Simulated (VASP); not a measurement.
All values below come from PBEsol GGA, VASP's PBE PAW potentials (set 64) (plane waves; VASP).

VASP input:

File KPOINTS:
```
K-points
0
gamma
  12 12 12
```

INCAR:
```
GGA=PS
LCHARG=.False.
LASPH=.True.   ! aspherical one-centre terms
SIGMA=0.01   ! width (eV)
PREC=Accurate
NSW=1   ! most ionic steps
NELM=100   ! most electronic steps
LMAXMIX=4
LWAVE=.False.
SYSTEM=SnTe
ISMEAR=0   ! Gaussian
LEPSILON=.True.
ENCUT=400   ! plane-wave cut-off (eV)
IBRION=8   ! DFPT with symmetry
LREAL=.False.   ! projection in real space or not
EDIFF=1E-8
ALGO=Normal
```

**POSCAR**
```
SnTe
1.0
  0.0000000000   3.0452853454   3.0452853454
  3.0452853454   0.0000000000   3.0452853454
  3.0452853454   3.0452853454   0.0000000000
Sn Te
1 1
Cart
  0.0000000000   0.0000000000   0.0000000000
  3.0452853454   3.0452853454   3.0452853454
```

POTCAR, in this order: Sn_d Te (PBE.64 set). Program: vasp_std.

Output

**OUTCAR**
```
 ion  position               nearest neighbor table
   1  0.000  0.000  0.000-   2 3.05   2 3.05   2 3.05   2 3.05   2 3.05   2 3.05
   2  0.500  0.500  0.500-   1 3.05   1 3.05   1 3.05   1 3.05   1 3.05   1 3.05
  LATTYP: Found a face centered cubic cell.
 ALAT       =     6.0905706908
 Subroutine PRICEL returns:
 Original cell was already a primitive cell.
 Subroutine GETGRP returns: Found 48 space group operations
The static configuration has the point symmetry O_h .
The dynamic configuration has the point symmetry O_h .
 Subroutine INISYM returns: Found 48 space group operations
 Subroutine IBZKPT returns following result:
 Found     72 irreducible k-points:

 Following reciprocal coordinates:
            Coordinates               Weight
  0.000000  0.000000  0.000000      1.000000
  0.083333  0.000000  0.000000      8.000000
  0.166667  0.000000  0.000000      8.000000
  0.250000  0.000000  0.000000      8.000000
  0.333333  0.000000  0.000000      8.000000
  0.416667  0.000000  0.000000      8.000000
  0.500000  0.000000  0.000000      4.000000
  0.083333  0.083333  0.000000      6.000000
  0.166667  0.083333  0.000000     24.000000
...
```

### OSZICAR
```
...
RMM:  13    -0.764455635338E+01   -0.14223E-09   -0.25139E-06  1013   0.914E-05
RMM:  14    -0.764455635240E+01    0.98241E-09   -0.39328E-06   886   0.892E-05
RMM:  15    -0.764455635349E+01   -0.10964E-08   -0.19313E-06   841   0.886E-05
RMM:  16    -0.764455635108E+01    0.24164E-08   -0.40402E-06   778   0.882E-05
 Linear response to external field, progress :
  Direction:   1
       N       E                     dE             d eps       ncg     rms          rms(c)
RMM:   1    -0.936924502612E+01   -0.93692E+01   -0.66977E+01  5788   0.983E+00
RMM:   2    -0.190984530234E+02   -0.97292E+01   -0.17410E-01  8342   0.243E+00    0.479E+00
RMM:   3    -0.189479064014E+02    0.15055E+00   -0.19247E-01  7077   0.361E+00    0.269E+00
RMM:   4    -0.192401504120E+02   -0.29224E+00   -0.24711E-01  8048   0.394E+00    0.783E-01
RMM:   5    -0.193307968162E+02   -0.90646E-01   -0.21654E-02  8494   0.120E+00    0.135E-01
RMM:   6    -0.193403672088E+02   -0.95704E-02   -0.18186E-03  8666   0.307E-01    0.839E-02
RMM:   7    -0.193462940532E+02   -0.59268E-02   -0.23517E-04  7979   0.103E-01    0.142E-02
RMM:   8    -0.193477246681E+02   -0.14306E-02   -0.51630E-04  8411   0.400E-02    0.682E-03
RMM:   9    -0.193477270516E+02   -0.23835E-05    0.15679E-05  8473   0.144E-02    0.124E-03
RMM:  10    -0.193477063242E+02    0.20727E-04   -0.12065E-04  9364   0.445E-03    0.776E-04
RMM:  11    -0.193477039782E+02    0.23460E-05    0.28523E-05  8813   0.130E-03    0.228E-04
RMM:  12    -0.193477100450E+02   -0.60668E-05    0.21451E-05  9146   0.381E-04    0.778E-05
RMM:  13    -0.193477111132E+02   -0.10683E-05    0.25218E-06  6210   0.114E-04    0.332E-05
RMM:  14    -0.193477095914E+02    0.15218E-05    0.21388E-06  2495   0.543E-05    0.114E-05
RMM:  15    -0.193477100981E+02   -0.50668E-06    0.65038E-08  1485   0.487E-05    0.636E-06
 Linear response to external field, progress :
  Direction:   2
       N       E                     dE             d eps       ncg     rms          rms(c)
RMM:   1    -0.936792018541E+01   -0.93679E+01   -0.66963E+01  5806   0.984E+00
RMM:   2    -0.190987749824E+02   -0.97309E+01   -0.17390E-01  8337   0.243E+00    0.479E+00
RMM:   3    -0.189482369375E+02    0.15054E+00   -0.19258E-01  7079   0.361E+00    0.269E+00
RMM:   4    -0.192404806636E+02   -0.29224E+00   -0.24719E-01  8056   0.394E+00    0.783E-01
RMM:   5    -0.193312141809E+02   -0.90734E-01   -0.21668E-02  8494   0.121E+00    0.134E-01
RMM:   6    -0.193407556227E+02   -0.95414E-02   -0.18223E-03  8677   0.308E-01    0.839E-02
RMM:   7    -0.193466775283E+02   -0.59219E-02   -0.20607E-04  7988   0.103E-01    0.142E-02
RMM:   8    -0.193480996654E+02   -0.14221E-02   -0.23165E-04  8408   0.400E-02    0.689E-03
RMM:   9    -0.193481011459E+02   -0.14805E-05   -0.18860E-04  8444   0.144E-02    0.120E-03
RMM:  10    -0.193480812515E+02    0.19894E-04   -0.35843E-05  9397   0.451E-03    0.753E-04
RMM:  11    -0.193480780662E+02    0.31852E-05    0.17484E-05  8834   0.129E-03    0.218E-04
RMM:  12    -0.193480849637E+02   -0.68975E-05    0.17726E-05  9183   0.376E-04    0.772E-05
RMM:  13    -0.193480858866E+02   -0.92290E-06    0.49841E-07  6023   0.114E-04    0.242E-05
RMM:  14    -0.193480843894E+02    0.14972E-05    0.21590E-06  2586   0.557E-05    0.937E-06
 Linear response to external field, progress :
  Direction:   3
       N       E                     dE             d eps       ncg     rms          rms(c)
RMM:   1    -0.936792097239E+01   -0.93679E+01   -0.66963E+01  5806   0.984E+00
RMM:   2    -0.190987930785E+02   -0.97309E+01   -0.17419E-01  8337   0.243E+00    0.479E+00
RMM:   3    -0.189482439705E+02    0.15055E+00   -0.19239E-01  7078   0.361E+00    0.269E+00
RMM:   4    -0.192404537434E+02   -0.29221E+00   -0.24690E-01  8057   0.394E+00    0.783E-01
RMM:   5    -0.193312220990E+02   -0.90768E-01   -0.21660E-02  8494   0.121E+00    0.134E-01
RMM:   6    -0.193407529405E+02   -0.95308E-02   -0.18175E-03  8669   0.308E-01    0.839E-02
RMM:   7    -0.193466790393E+02   -0.59261E-02   -0.16519E-04  7986   0.103E-01    0.142E-02
RMM:   8    -0.193481008990E+02   -0.14219E-02    0.23906E-05  8404   0.400E-02    0.689E-03
RMM:   9    -0.193481014762E+02   -0.57716E-06    0.25623E-04  8443   0.144E-02    0.120E-03
RMM:  10    -0.193480813804E+02    0.20096E-04   -0.24350E-05  9392   0.451E-03    0.757E-04
RMM:  11    -0.193480781637E+02    0.32168E-05    0.35920E-05  8822   0.130E-03    0.220E-04
RMM:  12    -0.193480850008E+02   -0.68371E-05    0.66000E-06  9172   0.377E-04    0.773E-05
RMM:  13    -0.193480859492E+02   -0.94842E-06    0.21712E-06  6081   0.114E-04    0.244E-05
RMM:  14    -0.193480844430E+02    0.15062E-05    0.96846E-07  2599   0.560E-05    0.941E-06
 Linear response DOF=           2
 Linear response progress:
  Degree of freedom:   1/  2
       N       E                     dE             d eps       ncg     rms          rms(c)
RMM:   1    -0.214330953456E+00   -0.21433E+00    0.37655E-01  5646   0.122E+01
RMM:   2    -0.219836676231E+00   -0.55057E-02   -0.12557E-02  7966   0.100E+00    0.937E-02
RMM:   3    -0.219663224503E+00    0.17345E-03   -0.87413E-04  8545   0.276E-01    0.497E-02
RMM:   4    -0.219397918992E+00    0.26531E-03   -0.87809E-05  8567   0.849E-02    0.914E-03
RMM:   5    -0.219397707994E+00    0.21100E-06   -0.87022E-06  8729   0.265E-02    0.397E-03
RMM:   6    -0.219406207109E+00   -0.84991E-05   -0.16550E-06  8614   0.875E-03    0.109E-03
RMM:   7    -0.219404207615E+00    0.19995E-05   -0.46066E-07  8939   0.353E-03    0.716E-04
RMM:   8    -0.219399437436E+00    0.47702E-05    0.30197E-07  8620   0.161E-03    0.101E-04
RMM:   9    -0.219400760469E+00   -0.13230E-05    0.30032E-07  8870   0.775E-04    0.253E-04
RMM:  10    -0.219400200587E+00    0.55988E-06    0.54429E-07  8869   0.376E-04    0.142E-04
RMM:  11    -0.219400001065E+00    0.19952E-06    0.49555E-07  9194   0.194E-04    0.278E-05
RMM:  12    -0.219400013181E+00   -0.12117E-07    0.22910E-07  9184   0.999E-05    0.603E-05
RMM:  13    -0.219399965191E+00    0.47990E-07    0.11457E-07  9204   0.502E-05    0.354E-05
RMM:  14    -0.219399957587E+00    0.76044E-08    0.53725E-08  7665   0.257E-05    0.391E-05
 Linear response progress:
  Degree of freedom:   2/  2
       N       E                     dE             d eps       ncg     rms          rms(c)
RMM:   1    -0.462472177843E-01   -0.46247E-01    0.64909E-02  9316   0.106E+00
RMM:   2    -0.465091444974E-01   -0.26193E-03   -0.21796E-03  8439   0.273E-01    0.758E-02
RMM:   3    -0.466814541393E-01   -0.17231E-03   -0.18648E-04  8463   0.812E-02    0.537E-02
RMM:   4    -0.469386905939E-01   -0.25724E-03   -0.27527E-05  8294   0.401E-02    0.675E-03
RMM:   5    -0.469477782429E-01   -0.90876E-05   -0.13468E-06  8563   0.958E-03    0.336E-03
RMM:   6    -0.469492173944E-01   -0.14392E-05   -0.14304E-07  8322   0.288E-03    0.928E-04
RMM:   7    -0.469474429627E-01    0.17744E-05   -0.25709E-08  8638   0.681E-04    0.160E-04
RMM:   8    -0.469476300360E-01   -0.18707E-06   -0.14541E-07  8163   0.241E-04    0.374E-05
RMM:   9    -0.469476460140E-01   -0.15978E-07    0.18793E-07  9078   0.823E-05    0.150E-05
RMM:  10    -0.469476707215E-01   -0.24707E-07    0.45252E-07  9265   0.219E-05    0.483E-06
RMM:  11    -0.469476515058E-01    0.19216E-07    0.33871E-08  8556   0.724E-06    0.190E-06
RMM:  12    -0.469476584407E-01   -0.69349E-08    0.10566E-09  6408   0.267E-06    0.205E-07
 Linear response finished
```

OUTCAR:
```
------------------------ aborting loop because EDIFF is reached ----------------------------------------

 HEAD OF MICROSCOPIC STATIC DIELECTRIC TENSOR (INDEPENDENT PARTICLE, excluding Hartree and local field effects)
 ------------------------------------------------------
         123.694671     0.000000    -0.000000
           0.000000   123.694671     0.000000
          -0.000000    -0.000000   123.694671
 ------------------------------------------------------

 MACROSCOPIC STATIC DIELECTRIC TENSOR (including local field effects in DFT)
 ------------------------------------------------------
         121.279916     0.000000    -0.000000
           0.000000   121.279916    -0.000000
           0.000000     0.000000   121.279916
 ------------------------------------------------------

 PIEZOELECTRIC TENSOR (including local field effects)  for field in x, y, z        (e  Angst)
          XX          YY          ZZ          XY          YZ          ZX
  --------------------------------------------------------------------------------
  x     0.00000     0.00000     0.00000     0.00000     0.00000     0.00000
  y     0.00000     0.00000     0.00000     0.00000     0.00000     0.00000
  z     0.00000     0.00000     0.00000     0.00000     0.00000     0.00000

 PIEZOELECTRIC TENSOR (including local field effects)  for field in x, y, z        (C/m^2)
          XX          YY          ZZ          XY          YZ          ZX
  --------------------------------------------------------------------------------
  x     0.00000     0.00000     0.00000     0.00000     0.00000     0.00000
  y     0.00000     0.00000     0.00000     0.00000     0.00000     0.00000
  z     0.00000     0.00000     0.00000     0.00000     0.00000     0.00000

 BORN EFFECTIVE CHARGES (including local field effects) (in |e|, cummulative output)
 ---------------------------------------------------------------------------------
 ion    1
    1     8.87185     0.00000     0.00000
    2     0.00000     8.87185     0.00000
    3     0.00000     0.00000     8.87185
 ion    2
    1    -8.87185     0.00000     0.00000
    2     0.00000    -8.87185     0.00000
    3     0.00000     0.00000    -8.87185

   1 f  =    2.344556 THz    14.731278 2PiTHz   78.205960 cm-1     9.696299 meV
             X         Y         Z           dx          dy          dz
      0.000000  0.000000  0.000000     0.000000    0.724282    0.000000
      3.045285  3.045285  3.045285     0.000000   -0.689504    0.000000

   2 f  =    2.344556 THz    14.731278 2PiTHz   78.205960 cm-1     9.696299 meV
             X         Y         Z           dx          dy          dz
      0.000000  0.000000  0.000000     0.724282    0.000000    0.000000
      3.045285  3.045285  3.045285    -0.689504    0.000000    0.000000

   3 f  =    2.344556 THz    14.731278 2PiTHz   78.205960 cm-1     9.696299 meV
             X         Y         Z           dx          dy          dz
      0.000000  0.000000  0.000000     0.000000    0.000000    0.724282
      3.045285  3.045285  3.045285     0.000000    0.000000   -0.689504

   4 f/i=    0.015343 THz     0.096401 2PiTHz    0.511776 cm-1     0.063452 meV
             X         Y         Z           dx          dy          dz
      0.000000  0.000000  0.000000    -0.689504    0.000000    0.000000
      3.045285  3.045285  3.045285    -0.724282    0.000000    0.000000

   5 f/i=    0.015343 THz     0.096401 2PiTHz    0.511776 cm-1     0.063452 meV
             X         Y         Z           dx          dy          dz
      0.000000  0.000000  0.000000     0.000000   -0.689504    0.000000
      3.045285  3.045285  3.045285     0.000000   -0.724282    0.000000

   6 f/i=    0.015343 THz     0.096401 2PiTHz    0.511776 cm-1     0.063452 meV
             X         Y         Z           dx          dy          dz
      0.000000  0.000000  0.000000     0.000000    0.000000   -0.689504
      3.045285  3.045285  3.045285     0.000000    0.000000   -0.724282

 MACROSCOPIC STATIC DIELECTRIC TENSOR IONIC CONTRIBUTION
 ------------------------------------------------------
         182.385920     0.000000     0.000000
           0.000000   182.385920     0.000000
           0.000000     0.000000   182.385920
 ------------------------------------------------------

 ELASTIC MODULI CONTR FROM IONIC RELAXATION (kBar)
 Direction    XX          YY          ZZ          XY          YZ          ZX
 --------------------------------------------------------------------------------
 XX           0.0000      0.0000      0.0000      0.0000      0.0000      0.0000
 YY           0.0000      0.0000      0.0000      0.0000      0.0000      0.0000
 ZZ           0.0000      0.0000      0.0000      0.0000      0.0000      0.0000
 XY           0.0000      0.0000      0.0000      0.0000      0.0000      0.0000
 YZ           0.0000      0.0000      0.0000      0.0000      0.0000      0.0000
 ZX           0.0000      0.0000      0.0000      0.0000      0.0000      0.0000
 --------------------------------------------------------------------------------

 PIEZOELECTRIC TENSOR IONIC CONTR  for field in x, y, z        (C/m^2)
          XX          YY          ZZ          XY          YZ          ZX
  --------------------------------------------------------------------------------
  x     0.00000     0.00000     0.00000     0.00000     0.00000     0.00000
  y     0.00000     0.00000     0.00000     0.00000     0.00000     0.00000
  z     0.00000     0.00000     0.00000     0.00000     0.00000     0.00000
```
(Selected blocks of OUTCAR.)

The dielectric response may not be converged in the k-mesh; for small gaps it tends to come out too large.

The compound is SnTe in the rock salt structure, which distorts at low temperature. This cell is one point of a volume scan, at 0.91 of the reference volume.
